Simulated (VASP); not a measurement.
VASP runs on Al2Au (space group Fm-3m) share one base input (PBE GGA, plane waves, VASP's PBE PAW potentials (set 64)) and change the settings named in each case.

File POSCAR:
```
Al2Au
1
    0.0000000000     3.0431670000     3.0431670000
    3.0431670000     0.0000000000     3.0431670000
    3.0431670000     3.0431670000     0.0000000000
Al Au
2 1
Direct
  0.2500000000   0.2500000000   0.2500000000
  0.7500000000   0.7500000000   0.7500000000
  0.0000000000   0.0000000000   0.0000000000
```

### KPOINTS
```
Automatic mesh
0
G
9 9 9
0 0 0
```

### INCAR
```
SYSTEM = Al2Au
PREC = Accurate
ENCUT = 300
EDIFF = 1E-6
NELM = 100
ALGO = Normal
LREAL = .FALSE.
LASPH = .TRUE.
ISMEAR = -1
SIGMA = 0.1
GGA = PE
LMAXMIX = 6
LWAVE = .FALSE.
LCHARG = .FALSE.
ISIF = 2
```

POTCAR, in this order: Al Au (PBE.64 set). Program: vasp_std.

```json
[
 {"change": "base run", "E(σ→0) (eV/atom)": "-4.0078", "pressure (GPa)": "-1.68", "−TS (eV)": "-0.0339"},
 {"change": "GGA = PS", "E(σ→0) (eV/atom)": "-4.4829", "pressure (GPa)": "___", "−TS (eV)": "___"},
 {"change": "GGA_COMPAT = .FALSE., LNONCOLLINEAR = .TRUE., LSORBIT = .TRUE., MAGMOM = 0.0 0.0 0.0 0.0 0.0 0.0 0.0 0.0 0.0, program vasp_ncl", "E(σ→0) (eV/atom)": "-4.1304", "pressure (GPa)": "___", "−TS (eV)": "___"},
 {"change": "KPOINTS 4×4×4 Γ-centred mesh", "E(σ→0) (eV/atom)": "-4.0075", "pressure (GPa)": "-2.51", "−TS (eV)": "-0.0409"}
]
```

Q: Some entries are withheld; supply them.

A: 
- GGA_COMPAT = .FALSE., LNONCOLLINEAR = .TRUE., LSORBIT = .TRUE., MAGMOM = 0.0 0.0 0.0 0.0 0.0 0.0 0.0 0.0 0.0, program vasp_ncl, pressure (GPa): -2.22
- GGA_COMPAT = .FALSE., LNONCOLLINEAR = .TRUE., LSORBIT = .TRUE., MAGMOM = 0.0 0.0 0.0 0.0 0.0 0.0 0.0 0.0 0.0, program vasp_ncl, −TS (eV): -0.0322
- GGA = PS, pressure (GPa): -4.64
- GGA = PS, −TS (eV): -0.0337

Energies of different potentials or functionals have different zeros.  Unless said otherwise, spin-orbit coupling is left out, though it shifts the bands of the heavy elements here. At 300 eV the pressure can carry a Pulay error.

Left out are runs that ran out of time, are held back, or changed the cell or the kind of run, fixed moments of cells without a moment, rows past the twelfth, gaps on odd meshes, pressures of charged cells and columns that move by less than the noise.

The structure comes from a computed database's Al2Au entry; how it stands against other phases isn't given here. The cell was not relaxed at this level, its lattice was scaled by up to 2.5 %.
